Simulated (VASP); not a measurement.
These are PBEsol GGA, VASP's PBE PAW potentials (set 64) (plane waves; VASP) values and carry that method's errors. For the alloy's cell: Numerical set-up: 400 eV cut-off, 5×5×5 Γ-centred mesh, tetrahedra with Blöchl corrections, potentials Ga_d P As.

| end member | E (eV/atom) | V (Å³/atom) | gap (eV) |
|---|---|---|---|
| GaAs (zinc blende) | -4.5444 | 22.63 | 0.44 (direct) |
| GaP (zinc blende) | -4.9607 | 20.04 | 1.45 (indirect) |

An ordered cell with a fraction 0.75 of the second end member relaxes to

```xyz
8
Lattice="5.4872 0.0000 0.0000 0.0000 5.4872 0.0000 0.0000 0.0000 5.4872" Properties=species:S:1:pos:R:3 pbc="T T T"
Ga     5.4631     0.0242     0.0242
Ga     2.7678     2.7195     0.0242
Ga     2.7678     0.0242     2.7195
Ga     5.4631     2.7195     2.7195
P      1.3718     1.3718     1.3718
P      4.1154     4.1154     1.3718
P      4.1154     1.3718     4.1154
As     1.3718     4.1154     4.1154
```

Estimate the mixing energy and the gap.

Its energy is -4.8505 eV/atom, so the mixing energy is 6 meV/atom. The volume of 20.65 Å³/atom lies -0.2 % from the linear mean. The gap is 1.16 eV against a linear mean of 1.20 eV, an effective bowing of 0.2 eV for this ordering. As the end members' gaps lie at different conduction-band valleys (Γ in GaAs, near X in GaP), this is not the bowing parameter of either the direct or the indirect gap.
